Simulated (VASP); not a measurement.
```xyz
3
Lattice="0.0000 2.7846 2.7846 2.7846 0.0000 2.7846 2.7846 2.7846 0.0000" Properties=species:S:1:pos:R:3 pbc="T T T"
Ca     0.0000     0.0000     0.0000
F      1.3923     1.3923     1.3923
F      4.1769     4.1769     4.1769
```

The base run (VASP): PBE GGA, plane waves, VASP's PBE PAW potentials (set 64). Numerical set-up: 520 eV cut-off, 6×6×6 Γ-centred mesh, Gaussian smearing of 0.050 eV, potentials Ca_sv F.

One setting is varied; ΔE counts from the most expensive setting. The base run took about 9 core-seconds. Costs are core time on shared hosts, one run each; read them as rough ratios.

Pressures at a finite cut-off, here 520 eV, hold a Pulay part, which wasn't tested here.

| setting | cost over the base run | electronic steps | ΔE (meV/atom) | pressure (GPa) |
|---|---|---|---|---|
| KGAMMA = .FALSE., KSPACING = 0.8, KPOINTS file removed | about 1/2 | 13 | 0.4 | -2.09 |
| KGAMMA = .FALSE., KSPACING = 0.5, KPOINTS file removed | within a factor of 2 | 13 | 0.0 | -2.08 |
| base run | reference | 13 | 0.0 | -2.08 |
| KGAMMA = .FALSE., KSPACING = 0.3, KPOINTS file removed | within a factor of 2 | 13 | 0.0 | -2.08 |
| KGAMMA = .TRUE., KSPACING = 0.25, KPOINTS file removed | within a factor of 2 | 13 | 0.0 | -2.08 |
| KGAMMA = .TRUE., KSPACING = 0.2, KPOINTS file removed | about 2 times | 13 | 0.0 | -2.09 |

Left out are runs that failed, have no time on record or changed the cell.

The compound is CaF2 in the fluorite structure. The cell was not relaxed at this level.
